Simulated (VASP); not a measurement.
OSZICAR of a VASP run on Na₂S (antifluorite):

File OSZICAR:
```
       N       E                     dE             d eps       ncg     rms          rms(c)
DAV:   1     0.137818621315E+03    0.13782E+03   -0.10104E+04   840   0.136E+03
DAV:   2     0.442425887983E+00   -0.13738E+03   -0.13479E+03   888   0.350E+02
DAV:   3    -0.106506024095E+02   -0.11093E+02   -0.11044E+02  1062   0.986E+01
DAV:   4    -0.108285667589E+02   -0.17796E+00   -0.17786E+00   972   0.138E+01
DAV:   5    -0.108325195998E+02   -0.39528E-02   -0.39527E-02  1120   0.204E+00    0.367E+00
DAV:   6    -0.100124545179E+02    0.82007E+00   -0.18434E+00   918   0.660E+00    0.292E+00
DAV:   7    -0.996128678847E+01    0.51168E-01   -0.23080E-01   960   0.239E+00    0.191E+00
DAV:   8    -0.997042428986E+01   -0.91375E-02   -0.18759E-02   858   0.127E+00    0.598E-01
DAV:   9    -0.997037716741E+01    0.47122E-04   -0.41049E-04  1122   0.180E-01    0.477E-01
DAV:  10    -0.997226520899E+01   -0.18880E-02   -0.47359E-03   852   0.417E-01    0.167E-01
DAV:  11    -0.997228267365E+01   -0.17465E-04   -0.15222E-04   984   0.103E-01    0.691E-02
DAV:  12    -0.997231580532E+01   -0.33132E-04   -0.97182E-05   864   0.760E-02    0.440E-02
DAV:  13    -0.997231708317E+01   -0.12778E-05   -0.59132E-06  1008   0.192E-02    0.120E-02
DAV:  14    -0.997231672793E+01    0.35523E-06   -0.18588E-06   978   0.114E-02    0.150E-03
DAV:  15    -0.997231675831E+01   -0.30376E-07   -0.30176E-07   880   0.290E-03
   1 F= -.99723168E+01 E0= -.99723168E+01  d E =-.997232E+01
```

Which electronic solver shows in the log?

It is blocked Davidson (ALGO = Normal, or the opening steps of other solvers). The INCAR had ALGO = Normal.

Can the final energy be trusted as converged?

The run converged. It stopped with EDIFF = 1E-7, NELM = 100, NSW = 30 and EDIFFG = -0.01 after 1 ionic step (PBE GGA, plane waves, VASP's PBE PAW potentials (set 64)).

The compound is Na2S in the antifluorite structure. This cell was strained or had an atom moved on purpose.
